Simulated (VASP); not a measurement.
# AgBr (space group P2_1/m): computed properties

Calculation: r2SCAN meta-GGA, VASP's PBE PAW potentials (set 64) (plane waves; VASP).

```
Quantity                                                                                                   Value
---------------------------------------------  -----------------------------------------------------------------
space group                                                                                          P2_1/m (11)
cell                                           a = 4.088 Å, b = 4.087 Å, c = 5.766 Å, α = γ = 90.00°, β = 90.26°
volume per atom                                                                                    24.09 Å³/atom
band gap (over mesh and band path)                                                                       1.24 eV
smallest direct gap (over mesh and band path)                                                            3.19 eV
band-edge character                                                                             indirect, A to Γ
density                                                                                               6.47 g/cm³
```

```cif
data_Ag2Br2
_chemical_formula_sum 'Ag2 Br2'
_space_group_name_H-M_alt 'P 1'
_space_group_IT_number 1
_cell_length_a 4.08801
_cell_length_b 4.08728
_cell_length_c 5.76603
_cell_angle_alpha 90.000
_cell_angle_beta 89.737
_cell_angle_gamma 90.000
loop_
_space_group_symop_operation_xyz
  'x, y, z'
loop_
_atom_site_label
_atom_site_type_symbol
_atom_site_fract_x
_atom_site_fract_y
_atom_site_fract_z
_atom_site_occupancy
Ag1 Ag 0.75639 0.75000 0.74861 1
Ag2 Ag 0.24361 0.25000 0.25139 1
Br1 Br 0.25549 0.25000 0.75047 1
Br2 Br 0.74451 0.75000 0.24953 1
```

The structure comes from a computed database's AgBr entry (P2_1/m); how it stands against other phases isn't given here. It was relaxed first. Symmetry was kept, so distortions that lower it aren't found.
